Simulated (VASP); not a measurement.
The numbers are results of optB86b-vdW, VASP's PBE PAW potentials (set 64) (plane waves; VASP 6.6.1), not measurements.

A VASP calculation is set up with these files.

POSCAR:
```
ZrS2
1
    1.8102956617    -3.1355240847     0.0000000000
    1.8102956617     3.1355240847     0.0000000000
    0.0000000000     0.0000000000     5.7669942721
Zr S
1 2
Direct
  0.0000000000   0.0000000000   1.0000000000
  0.3333330000   0.6666670000   0.2501099565
  0.6666670000   0.3333330000   0.7498900435
```

File KPOINTS:
```
kpoints
0
gamma
 7 7 4
0 0 0
```

**INCAR**
```
SYSTEM = ZrS2
PREC = Accurate
ENCUT = 520
EDIFF = 1E-7
NELM = 100
ALGO = Normal
LREAL = .FALSE.
LASPH = .TRUE.
ISMEAR = 0
SIGMA = 0.05
GGA = MK
PARAM1 = 0.1234
PARAM2 = 1.0
LUSE_VDW = .TRUE.
AGGAC = 0.0
LMAXMIX = 4
LWAVE = .FALSE.
LCHARG = .FALSE.
ISIF = 4
IBRION = 2
NSW = 30
EDIFFG = -0.01
```

POTCAR, in this order: Zr_sv S (PBE.64 set). Program: vasp_std.

The resulting files:

**OSZICAR**
```
       N       E                     dE             d eps       ncg     rms          rms(c)
DAV:   1     0.183476153268E+03    0.18348E+03   -0.12361E+04   896   0.140E+03
DAV:   2    -0.881036796946E+01   -0.19229E+03   -0.18949E+03  1216   0.318E+02
DAV:   3    -0.179833091373E+02   -0.91729E+01   -0.91615E+01  1592   0.664E+01
DAV:   4    -0.181435361382E+02   -0.16023E+00   -0.16020E+00  1240   0.787E+00
DAV:   5    -0.181481503354E+02   -0.46142E-02   -0.46141E-02  1448   0.105E+00    0.178E+01
DAV:   6    -0.161943905847E+02    0.19538E+01   -0.82547E+00  1088   0.162E+01    0.888E+00
DAV:   7    -0.161384535598E+02    0.55937E-01   -0.65488E-01  1352   0.486E+00    0.400E+00
DAV:   8    -0.161455265591E+02   -0.70730E-02   -0.78369E-02  1272   0.196E+00    0.808E-01
DAV:   9    -0.161458756426E+02   -0.34908E-03   -0.10474E-02  1160   0.726E-01    0.442E-01
DAV:  10    -0.161461474115E+02   -0.27177E-03   -0.18683E-03  1280   0.330E-01    0.196E-01
DAV:  11    -0.161460973322E+02    0.50079E-04   -0.18472E-04  1264   0.102E-01    0.491E-02
DAV:  12    -0.161461183428E+02   -0.21011E-04   -0.47839E-05  1128   0.512E-02    0.247E-02
DAV:  13    -0.161461173541E+02    0.98866E-06   -0.27847E-06  1304   0.914E-03    0.133E-02
DAV:  14    -0.161461173382E+02    0.15954E-07   -0.11048E-06  1216   0.589E-03    0.122E-03
DAV:  15    -0.161461173576E+02   -0.19400E-07   -0.65353E-08   760   0.165E-03
   1 F= -.16146117E+02 E0= -.16146117E+02  d E =-.161461E+02
       N       E                     dE             d eps       ncg     rms          rms(c)
DAV:   1    -0.161544827933E+02   -0.83655E-02   -0.84351E-01   896   0.469E+00    0.630E-01
DAV:   2    -0.161564368888E+02   -0.19541E-02   -0.33392E-02  1080   0.112E+00    0.281E-01
DAV:   3    -0.161562898958E+02    0.14699E-03   -0.73125E-04  1376   0.178E-01    0.177E-01
DAV:   4    -0.161562527682E+02    0.37128E-04   -0.47350E-04  1096   0.129E-01    0.260E-02
DAV:   5    -0.161562477976E+02    0.49707E-05   -0.49518E-05  1048   0.457E-02    0.215E-02
DAV:   6    -0.161562464747E+02    0.13229E-05   -0.11029E-05  1136   0.194E-02    0.101E-02
DAV:   7    -0.161562462567E+02    0.21793E-06   -0.13401E-06  1136   0.718E-03    0.362E-03
DAV:   8    -0.161562462475E+02    0.92518E-08   -0.36235E-08   592   0.141E-03
   2 F= -.16156246E+02 E0= -.16156246E+02  d E =-.101289E-01
       N       E                     dE             d eps       ncg     rms          rms(c)
DAV:   1    -0.161575273546E+02   -0.12811E-02   -0.47063E-01   896   0.350E+00    0.476E-01
DAV:   2    -0.161586429924E+02   -0.11156E-02   -0.18837E-02  1088   0.839E-01    0.207E-01
DAV:   3    -0.161585622451E+02    0.80747E-04   -0.39569E-04  1368   0.132E-01    0.130E-01
DAV:   4    -0.161585398980E+02    0.22347E-04   -0.27703E-04  1072   0.981E-02    0.196E-02
DAV:   5    -0.161585369622E+02    0.29358E-05   -0.29560E-05  1040   0.352E-02    0.157E-02
DAV:   6    -0.161585360879E+02    0.87434E-06   -0.69065E-06  1096   0.152E-02    0.759E-03
DAV:   7    -0.161585359317E+02    0.15615E-06   -0.80251E-07  1128   0.561E-03    0.251E-03
DAV:   8    -0.161585359298E+02    0.19545E-08   -0.22209E-08   512   0.109E-03
   3 F= -.16158536E+02 E0= -.16158536E+02  d E =-.124186E-01
       N       E                     dE             d eps       ncg     rms          rms(c)
DAV:   1    -0.161628437752E+02   -0.43078E-02   -0.20074E-01   896   0.357E+00    0.364E-01
DAV:   2    -0.161600396214E+02    0.28042E-02   -0.12836E-02  1072   0.752E-01    0.188E-01
DAV:   3    -0.161596278248E+02    0.41180E-03   -0.97706E-04  1240   0.215E-01    0.777E-02
DAV:   4    -0.161595147772E+02    0.11305E-03   -0.27326E-04  1224   0.121E-01    0.257E-02
DAV:   5    -0.161595113886E+02    0.33886E-05   -0.32038E-05  1160   0.376E-02    0.109E-02
DAV:   6    -0.161595117184E+02   -0.32975E-06   -0.33398E-06  1168   0.119E-02    0.507E-03
DAV:   7    -0.161595119172E+02   -0.19886E-06   -0.79635E-07  1128   0.588E-03    0.179E-03
DAV:   8    -0.161595119597E+02   -0.42514E-07   -0.38670E-08   528   0.176E-03
   4 F= -.16159512E+02 E0= -.16159512E+02  d E =-.976030E-03
       N       E                     dE             d eps       ncg     rms          rms(c)
DAV:   1    -0.161626232816E+02   -0.31114E-02   -0.17934E-01   896   0.338E+00    0.344E-01
DAV:   2    -0.161601343867E+02    0.24889E-02   -0.11353E-02  1064   0.709E-01    0.178E-01
DAV:   3    -0.161597660152E+02    0.36837E-03   -0.87525E-04  1240   0.203E-01    0.734E-02
DAV:   4    -0.161596662089E+02    0.99806E-04   -0.24199E-04  1224   0.114E-01    0.241E-02
DAV:   5    -0.161596632412E+02    0.29677E-05   -0.28722E-05  1160   0.355E-02    0.103E-02
DAV:   6    -0.161596635316E+02   -0.29044E-06   -0.29960E-06  1168   0.113E-02    0.479E-03
DAV:   7    -0.161596637089E+02   -0.17729E-06   -0.71100E-07  1080   0.557E-03    0.169E-03
DAV:   8    -0.161596637470E+02   -0.38036E-07   -0.34701E-08   528   0.165E-03
   5 F= -.16159664E+02 E0= -.16159664E+02  d E =-.112782E-02
       N       E                     dE             d eps       ncg     rms          rms(c)
DAV:   1    -0.161599580959E+02   -0.29439E-03   -0.15704E-02   896   0.998E-01    0.103E-01
DAV:   2    -0.161597389745E+02    0.21912E-03   -0.10114E-03  1072   0.211E-01    0.527E-02
DAV:   3    -0.161597072963E+02    0.31678E-04   -0.75883E-05  1248   0.597E-02    0.219E-02
DAV:   4    -0.161596987712E+02    0.85251E-05   -0.21911E-05  1216   0.342E-02    0.704E-03
DAV:   5    -0.161596984821E+02    0.28905E-06   -0.25106E-06  1176   0.105E-02    0.305E-03
DAV:   6    -0.161596985315E+02   -0.49398E-07   -0.24607E-07   896   0.334E-03
   6 F= -.16159699E+02 E0= -.16159699E+02  d E =-.116260E-02
```

File OUTCAR:
```
------------------------ aborting loop because EDIFF is reached ----------------------------------------
  FORCE on cell =-STRESS in cart. coord.  units (eV):
  Direction    XX          YY          ZZ          XY          YZ          ZX
  --------------------------------------------------------------------------------------
  Total        0.3902870      0.3902871      0.3932655     -0.0000000      0.0000000      0.0000000
  in kB        9.5511476      9.5511477      9.6240377     -0.0000000      0.0000000      0.0000000
  external PRESSURE =       9.5754443 kB  Pullay stress =       0.0000000 kB
  volume of cell :       65.47
      direct lattice vectors                 reciprocal lattice vectors
     1.818498893 -3.149732501  0.000000000     0.274952051 -0.158743639  0.000000000
     1.818498893  3.149732501 -0.000000000     0.274952051  0.158743639  0.000000000
    -0.000000000  0.000000000  5.715081907     0.000000000  0.000000000  0.174975620
 POSITION                                       TOTAL-FORCE (eV/Angst)
 -----------------------------------------------------------------------------------
      0.00000      0.00000     -0.00000        -0.000000     -0.000000      0.000000
      1.81850      1.04991      1.46346         0.000000     -0.000000      0.004373
      1.81850     -1.04991      4.25162        -0.000000      0.000000     -0.004373
 -----------------------------------------------------------------------------------
    total drift:                                0.000000     -0.000000      0.000000
  FREE ENERGIE OF THE ION-ELECTRON SYSTEM (eV)
  ---------------------------------------------------
  free  energy   TOTEN  =       -16.1596985315 eV

  energy  without entropy=      -16.1596985315  energy(sigma->0) =      -16.15969853

 reached required accuracy - stopping structural energy minimisation
```
(Selected blocks of OUTCAR.)

### CONTCAR
```
ZrS2
   1.00000000000000
     1.8184988929712667   -3.1497325007263610    0.0000000000000000
     1.8184988929712667    3.1497325007263610   -0.0000000000000000
    -0.0000000000000000    0.0000000000000000    5.7150819071827978
  Zr              S
     1     2
Direct
     0.0000000000000000    0.0000000000000000    0.0000000000000000
     0.3333330000000032    0.6666669999999968    0.2560692951783739
     0.6666669999999968    0.3333330000000032    0.7439307048216262
```

File OUTCAR:
```
 val. band max:        5.2233047284   @ k =   0.0000   0.0000   0.0000

 cond. band min:       5.9146052784   @ k =   0.4286   0.0000   0.5000


 Fermi energy:         5.4976495383

 k-point     1 :       0.0000    0.0000    0.0000
  band No.  band energies     occupation
      1     -43.9091      2.00000
      2     -21.9968      2.00000
      3     -21.8385      2.00000
      4     -21.8385      2.00000
      5      -7.7752      2.00000
      6      -6.1465      2.00000
      7       0.4021      2.00000
      8       2.2567      2.00000
      9       2.2567      2.00000
     10       4.9765      2.00000
     11       4.9765      2.00000
     12       5.2233      2.00000
     13       6.6054      0.00000
     14       6.6054      0.00000
     15       7.2924      0.00000
     16       9.8124      0.00000

 k-point     2 :       0.1429   -0.0000    0.0000
  band No.  band energies     occupation
      1     -43.9051      2.00000
      2     -21.9850      2.00000
      3     -21.8930      2.00000
      4     -21.8502      2.00000
      5      -7.5627      2.00000
      6      -6.2045      2.00000
      7       0.6960      2.00000
      8       2.0929      2.00000
      9       2.3778      2.00000
     10       3.7799      2.00000
     11       4.4659      2.00000
     12       5.0876      2.00000
     13       6.6430      0.00000
     14       7.1777      0.00000
     15       7.5343      0.00000
     16       9.6007      0.00000

 k-point     3 :       0.2857    0.0000    0.0000
  band No.  band energies     occupation
      1     -43.8961      2.00000
      2     -22.0141      2.00000
      3     -21.9573      2.00000
      4     -21.8764      2.00000
      5      -7.0534      2.00000
      6      -6.3209      2.00000
      7       1.3711      2.00000
      8       1.8595      2.00000
      9       2.2574      2.00000
     10       2.5729      2.00000
     11       3.9037      2.00000
     12       4.2684      2.00000
     13       6.3239      0.00000
...
```

The compound is ZrS2 in the 1T layered structure. This cell is one point of a volume scan, at 0.97 of the reference volume. Symmetry was kept, so distortions that lower it aren't found.
